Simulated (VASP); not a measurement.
VASP runs on CoO (rock salt, AFM-II order) share one base input (PBE GGA, plane waves, VASP's PBE PAW potentials (set 64)) and change the settings named in each case.

POSCAR:
```
CoO
1
    4.2600000000     2.1300000000     2.1300000000
    2.1300000000     4.2600000000     2.1300000000
    2.1300000000     2.1300000000     4.2600000000
Co O
2 2
Direct
  0.0000000000   0.0000000000   0.0000000000
  0.5000000000   0.5000000000   0.5000000000
  0.2500000000   0.2500000000   0.2500000000
  0.7500000000   0.7500000000   0.7500000000
```

**INCAR**
```
SYSTEM=CoO
PREC=Accurate; ENCUT=520; LREAL=.False.
LASPH=.True.
EDIFF=1E-6; NELM=100; ALGO=Normal
LMAXMIX=4
ISMEAR=0; SIGMA=0.05
GGA=PE
MAGMOM=3.0 -3.0 2*0.0
ISPIN=2
ISIF=2
LWAVE=.False.; LCHARG=.False.; LORBIT=10
```

KPOINTS:
```
Automatic mesh
0
Gamma
8 8 8
0 0 0
```

POTCAR, in this order: Co O (PBE.64 set). Program: vasp_std.

```tsv
change	pressure (GPa)	−TS (eV)	irreducible k-points
base run	-3.67	-0.0085	65
KPOINTS 4×4×4 Monkhorst-Pack mesh	-3.27	-0.0050	10
KPOINTS 5×5×5 Monkhorst-Pack mesh	-2.85	-0.0054	19
KPOINTS 6×6×6 Monkhorst-Pack mesh	-2.97	-0.0054	28
KPOINTS 8×8×8 Monkhorst-Pack mesh	-3.67	-0.0085	60
```

Left out are runs that ran out of time, are held back, or changed the cell or the kind of run, fixed moments of cells without a moment, rows past the twelfth, gaps on odd meshes, pressures of charged cells and columns that move by less than the noise.

The compound is CoO in the rock salt, AFM-II order structure. Plain PBE, without a Hubbard U, makes it a metal here, as the nonzero −TS shows, while real CoO is an insulator. The pressure's dependence on the k-mesh belongs to that metallic state. The cell was not relaxed at this level. The spin order is the one that the start imposed; others were not tried in this run.
